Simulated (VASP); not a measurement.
These are PBE GGA + U (Dudarev), VASP's PBE PAW potentials (set 64) (plane waves; VASP 6.6.1) values and carry that method's errors.

The input files of a VASP run:

INCAR:
```
! general
SYSTEM   =ZrFeF6
PREC     =Accurate
ENCUT    =520
LREAL    =.FALSE.
LASPH    =.TRUE.

! electronic loop
EDIFF    =1E-6
NELM     =100
ALGO     =Normal
LMAXMIX  =4

! smearing
ISMEAR   =0
SIGMA    =0.05

! functional
GGA      =PE

! spin
ISPIN    =2

! DFT+U
LDAU     =.TRUE.
LDAUTYPE =2
LDAUL    =-1 2 -1
LDAUU    =0 5.3 0
LDAUJ    =0 0 0
LDAUPRINT=1

! ions
IBRION   =2
NSW      =60
ISIF     =3
EDIFFG   =-0.02

! output
LWAVE    =.FALSE.
LCHARG   =.FALSE.
LORBIT   =10
```

File POSCAR:
```
ZrFeF6
1
    2.8847527236     1.6650586898     4.6700237309
   -2.8843596619     1.6657394928     4.6700237309
   -0.0003930617    -3.3307981827     4.6700237309
Zr Fe F
1 1 6
Direct
  0.5000000000   0.5000000000   0.5000000000
  0.0000000000   0.0000000000   0.0000000000
  0.6937247213   0.2577186549   0.7989284680
  0.3062752787   0.7422813451   0.2010715320
  0.7989284680   0.6937247213   0.2577186549
  0.2010715320   0.3062752787   0.7422813451
  0.2577186549   0.7989284680   0.6937247213
  0.7422813451   0.2010715320   0.3062752787
```

### KPOINTS
```
Automatic mesh
0
Gamma
4 4 4
0 0 0
```

POTCAR, in this order: Zr_sv Fe F (PBE.64 set). Program: vasp_std. The INCAR's line for the spin-polarised start is left out here.

What VASP printed:

File OSZICAR:
```
       N       E                     dE             d eps       ncg     rms          rms(c)
DAV:   1     0.741645522962E+03    0.74165E+03   -0.32075E+04  2192   0.157E+03
DAV:   2     0.211791086145E+02   -0.72047E+03   -0.68846E+03  2812   0.437E+02
DAV:   3    -0.535081962508E+02   -0.74687E+02   -0.73805E+02  2791   0.162E+02
DAV:   4    -0.571440230455E+02   -0.36358E+01   -0.36219E+01  3648   0.293E+01
DAV:   5    -0.572462463146E+02   -0.10222E+00   -0.10217E+00  3007   0.375E+00    0.341E+01
DAV:   6    -0.495390306299E+02    0.77072E+01   -0.52581E+01  2802   0.604E+01    0.318E+01
DAV:   7    -0.498393798901E+02   -0.30035E+00   -0.57255E+00  2952   0.268E+01    0.166E+01
DAV:   8    -0.500255427771E+02   -0.18616E+00   -0.11727E+00  3573   0.129E+01    0.746E+00
DAV:   9    -0.501358471864E+02   -0.11030E+00   -0.27946E-01  2995   0.659E+00    0.157E+00
DAV:  10    -0.501500355503E+02   -0.14188E-01   -0.92473E-02  3059   0.398E+00    0.716E-01
DAV:  11    -0.501594621835E+02   -0.94266E-02   -0.10070E-02  3127   0.806E-01    0.361E-01
DAV:  12    -0.501632010978E+02   -0.37389E-02   -0.22874E-03  2913   0.615E-01    0.198E-01
DAV:  13    -0.501645098595E+02   -0.13088E-02   -0.10122E-03  2946   0.420E-01    0.136E-01
DAV:  14    -0.501651335100E+02   -0.62365E-03   -0.63317E-04  2888   0.245E-01    0.584E-02
DAV:  15    -0.501652503255E+02   -0.11682E-03   -0.95368E-05  2926   0.899E-02    0.354E-02
DAV:  16    -0.501652951639E+02   -0.44838E-04   -0.27711E-05  2626   0.625E-02    0.181E-02
DAV:  17    -0.501653123727E+02   -0.17209E-04   -0.16881E-05  2689   0.381E-02    0.932E-03
DAV:  18    -0.501653165621E+02   -0.41894E-05   -0.26056E-06  1924   0.188E-02    0.526E-03
DAV:  19    -0.501653200768E+02   -0.35147E-05   -0.25035E-06  1967   0.160E-02    0.377E-03
DAV:  20    -0.501653235620E+02   -0.34853E-05   -0.24302E-06  1790   0.136E-02    0.300E-03
DAV:  21    -0.501653249915E+02   -0.14295E-05   -0.10700E-06  1641   0.871E-03    0.219E-03
DAV:  22    -0.501653263168E+02   -0.13253E-05   -0.20719E-06  1706   0.129E-02    0.119E-03
DAV:  23    -0.501653267049E+02   -0.38807E-06   -0.12466E-06  1527   0.622E-03
   1 F= -.50165327E+02 E0= -.50156716E+02  d E =-.501653E+02  mag=     4.0000
       N       E                     dE             d eps       ncg     rms          rms(c)
DAV:   1    -0.501678121665E+02   -0.24858E-02   -0.12513E+00  2184   0.730E+00    0.549E-01
DAV:   2    -0.501686197141E+02   -0.80755E-03   -0.30691E-02  2792   0.139E+00    0.373E-01
DAV:   3    -0.501682181832E+02    0.40153E-03   -0.94974E-04  2857   0.260E-01    0.252E-01
DAV:   4    -0.501680343991E+02    0.18378E-03   -0.42816E-04  3385   0.181E-01    0.121E-01
DAV:   5    -0.501680320878E+02    0.23113E-05   -0.89968E-05  2800   0.626E-02    0.406E-02
DAV:   6    -0.501680321120E+02   -0.24199E-07   -0.13376E-05  2707   0.284E-02    0.105E-02
DAV:   7    -0.501680327122E+02   -0.60023E-06   -0.97900E-07  1533   0.839E-03
   2 F= -.50168033E+02 E0= -.50159617E+02  d E =-.270601E-02  mag=     4.0000
       N       E                     dE             d eps       ncg     rms          rms(c)
DAV:   1    -0.501683850522E+02   -0.35294E-03   -0.45864E-01  2184   0.442E+00    0.332E-01
DAV:   2    -0.501686812706E+02   -0.29622E-03   -0.11177E-02  2760   0.835E-01    0.226E-01
DAV:   3    -0.501685353747E+02    0.14590E-03   -0.35452E-04  2858   0.157E-01    0.153E-01
DAV:   4    -0.501684687467E+02    0.66628E-04   -0.15586E-04  3331   0.110E-01    0.731E-02
DAV:   5    -0.501684687634E+02   -0.16654E-07   -0.33097E-05  2889   0.374E-02    0.246E-02
DAV:   6    -0.501684692368E+02   -0.47343E-06   -0.45998E-06  2594   0.174E-02
   3 F= -.50168469E+02 E0= -.50160176E+02  d E =-.314253E-02  mag=     4.0000
       N       E                     dE             d eps       ncg     rms          rms(c)
DAV:   1    -0.501774725136E+02   -0.90038E-02   -0.94542E-01  2226   0.666E+00    0.880E-01
DAV:   2    -0.501713077995E+02    0.61647E-02   -0.37027E-02  2856   0.136E+00    0.383E-01
DAV:   3    -0.501702932246E+02    0.10146E-02   -0.24557E-03  2608   0.547E-01    0.237E-01
DAV:   4    -0.501701628649E+02    0.13036E-03   -0.54693E-04  3417   0.134E-01    0.110E-01
DAV:   5    -0.501701484503E+02    0.14415E-04   -0.51696E-05  3717   0.451E-02    0.560E-02
DAV:   6    -0.501701530499E+02   -0.45996E-05   -0.21908E-05  3472   0.373E-02    0.168E-02
DAV:   7    -0.501701557746E+02   -0.27247E-05   -0.44639E-06  2523   0.181E-02    0.584E-03
DAV:   8    -0.501701564542E+02   -0.67955E-06   -0.40235E-07  1393   0.583E-03
   4 F= -.50170156E+02 E0= -.50161942E+02  d E =-.168722E-02  mag=     4.0000
       N       E                     dE             d eps       ncg     rms          rms(c)
DAV:   1    -0.501732655353E+02   -0.31098E-02   -0.36813E-01  2226   0.416E+00    0.550E-01
DAV:   2    -0.501708545668E+02    0.24110E-02   -0.14322E-02  2847   0.848E-01    0.240E-01
DAV:   3    -0.501704580179E+02    0.39655E-03   -0.97167E-04  2607   0.342E-01    0.147E-01
DAV:   4    -0.501704083200E+02    0.49698E-04   -0.21075E-04  3425   0.838E-02    0.686E-02
DAV:   5    -0.501704037539E+02    0.45660E-05   -0.19857E-05  3691   0.282E-02    0.347E-02
DAV:   6    -0.501704068139E+02   -0.30600E-05   -0.86819E-06  3243   0.233E-02    0.106E-02
DAV:   7    -0.501704082914E+02   -0.14775E-05   -0.15734E-06  1621   0.116E-02    0.355E-03
DAV:   8    -0.501704086630E+02   -0.37156E-06   -0.33985E-07  1295   0.527E-03
   5 F= -.50170409E+02 E0= -.50162241E+02  d E =-.193943E-02  mag=     4.0000
       N       E                     dE             d eps       ncg     rms          rms(c)
DAV:   1    -0.501739062153E+02   -0.34979E-02   -0.11053E+00  2184   0.693E+00    0.517E-01
DAV:   2    -0.501729400389E+02    0.96618E-03   -0.24508E-02  2272   0.114E+00    0.279E-01
DAV:   3    -0.501722535681E+02    0.68647E-03   -0.13222E-03  2771   0.346E-01    0.212E-01
DAV:   4    -0.501721386548E+02    0.11491E-03   -0.22818E-04  3630   0.120E-01    0.782E-02
DAV:   5    -0.501721114462E+02    0.27209E-04   -0.37193E-05  3424   0.480E-02    0.350E-02
DAV:   6    -0.501721082388E+02    0.32075E-05   -0.90223E-06  2742   0.253E-02    0.117E-02
DAV:   7    -0.501721083524E+02   -0.11367E-06   -0.13263E-06  1619   0.103E-02
   6 F= -.50172108E+02 E0= -.50163898E+02  d E =-.169969E-02  mag=     4.0000
       N       E                     dE             d eps       ncg     rms          rms(c)
DAV:   1    -0.501879138416E+02   -0.15806E-01   -0.87658E+00  2184   0.195E+01    0.143E+00
DAV:   2    -0.501806666073E+02    0.72472E-02   -0.18752E-01  2272   0.316E+00    0.773E-01
DAV:   3    -0.501750322523E+02    0.56344E-02   -0.11618E-02  2677   0.950E-01    0.584E-01
DAV:   4    -0.501742593188E+02    0.77293E-03   -0.16747E-03  3578   0.327E-01    0.216E-01
DAV:   5    -0.501740713198E+02    0.18800E-03   -0.27870E-04  3344   0.128E-01    0.976E-02
DAV:   6    -0.501740566485E+02    0.14671E-04   -0.80227E-05  2901   0.745E-02    0.332E-02
DAV:   7    -0.501740602232E+02   -0.35747E-05   -0.15354E-05  2821   0.306E-02    0.116E-02
DAV:   8    -0.501740616006E+02   -0.13774E-05   -0.28200E-06  1860   0.140E-02    0.590E-03
DAV:   9    -0.501740621980E+02   -0.59738E-06   -0.86210E-07  1627   0.731E-03
   7 F= -.50174062E+02 E0= -.50165720E+02  d E =-.365354E-02  mag=     4.0000
```

**OUTCAR**
```
------------------------ aborting loop because EDIFF is reached ----------------------------------------
  FORCE on cell =-STRESS in cart. coord.  units (eV):
  Direction    XX          YY          ZZ          XY          YZ          ZX
  --------------------------------------------------------------------------------------
  Total        0.0771419      0.0771419     -0.0141842      0.0001679      0.0000000      0.0000000
  in kB        0.9196839      0.9196837     -0.1691038      0.0020012      0.0000000      0.0000000
  external PRESSURE =       0.5567546 kB  Pullay stress =       0.0000000 kB
  volume of cell :      134.39
      direct lattice vectors                 reciprocal lattice vectors
     2.860252603  1.650862746  4.742741738     0.174836447  0.100911033  0.070282835
    -2.859815550  1.651619745  4.742741738    -0.174809731  0.100957306  0.070282835
    -0.000437054 -3.302482492  4.742741738    -0.000026715 -0.201868339  0.070282835
 POSITION                                       TOTAL-FORCE (eV/Angst)
 -----------------------------------------------------------------------------------
     -0.00000     -0.00000      7.11411        -0.000000     -0.000000     -0.000000
      0.00000      0.00000      0.00000        -0.000000     -0.000000      0.000000
      1.26840     -1.06404      8.28605         0.006153      0.015624      0.004644
     -1.26840      1.06404      5.94217        -0.006153     -0.015624     -0.004644
      0.28728      1.63048      8.28605        -0.016607     -0.002483      0.004644
     -0.28728     -1.63048      5.94217         0.016607      0.002483     -0.004644
     -1.55568     -0.56645      8.28605         0.010454     -0.013141      0.004644
      1.55568      0.56645      5.94217        -0.010454      0.013141     -0.004644
 -----------------------------------------------------------------------------------
    total drift:                                0.000000     -0.000000      0.000000
  FREE ENERGIE OF THE ION-ELECTRON SYSTEM (eV)
  ---------------------------------------------------
  free  energy   TOTEN  =       -50.1740621980 eV

  energy  without entropy=      -50.1573774400  energy(sigma->0) =      -50.16571982

 total charge

# of ion       s       p       d       tot
------------------------------------------
    1        2.171   6.071   1.282   9.524
    2        0.218   0.285   6.055   6.558
    3        1.737   4.376   0.000   6.113
    4        1.737   4.376   0.000   6.113
    5        1.737   4.376   0.000   6.113
    6        1.737   4.376   0.000   6.113
    7        1.737   4.376   0.000   6.113
    8        1.737   4.376   0.000   6.113
--------------------------------------------------
tot         12.810  32.609   7.337  52.756

 magnetization (x)

# of ion       s       p       d       tot
------------------------------------------
    1        0.002   0.001  -0.008  -0.004
    2        0.015   0.015   3.852   3.882
    3        0.002   0.017   0.000   0.019
    4        0.002   0.017   0.000   0.019
    5        0.002   0.017   0.000   0.019
    6        0.002   0.017   0.000   0.019
    7        0.002   0.017   0.000   0.019
    8        0.002   0.017   0.000   0.019
--------------------------------------------------
tot          0.028   0.119   3.845   3.992

 reached required accuracy - stopping structural energy minimisation
```
(Selected blocks of OUTCAR.)

### CONTCAR
```
ZrFeF6
   1.00000000000000
     2.8602526030700601    1.6508627464265617    4.7427417375448453
    -2.8598155495604711    1.6516197454816395    4.7427417375448453
    -0.0004370535095899   -3.3024824920089011    4.7427417375453942
  Zr              Fe              F
     1     1     6
Direct
     0.5000000000000000    0.5000000000000000    0.5000000000000000
     0.0000000000000000    0.0000000000000000    0.0000000000000000
     0.6967566324991130    0.2532164416449678    0.7971284289270197
     0.3032433675008869    0.7467835583550323    0.2028715710729802
     0.7971284289252578    0.6967566324976735    0.2532164416481694
     0.2028715710747422    0.3032433675023264    0.7467835583518306
     0.2532164416467299    0.7971284289284594    0.6967566324959110
     0.7467835583532701    0.2028715710715406    0.3032433675040889
```

The run has a spin-polarised start. Other spin orders were not tried in this run.

The structure comes from a computed database's ZrFeF6 entry (R-3); how it stands against other phases isn't given here. This run relaxes it. Symmetry was kept, so distortions that lower it aren't found. The free energy and the energy without entropy differ by 0.017 eV, so levels at the Fermi energy are partly filled: this is a metallic state held by symmetry, whereas a high-spin Fe(II) fluoride is expected to be an insulator. An orbitally ordered state of lower symmetry may lie lower in energy and wasn't tried. The start is the result of an earlier pass.
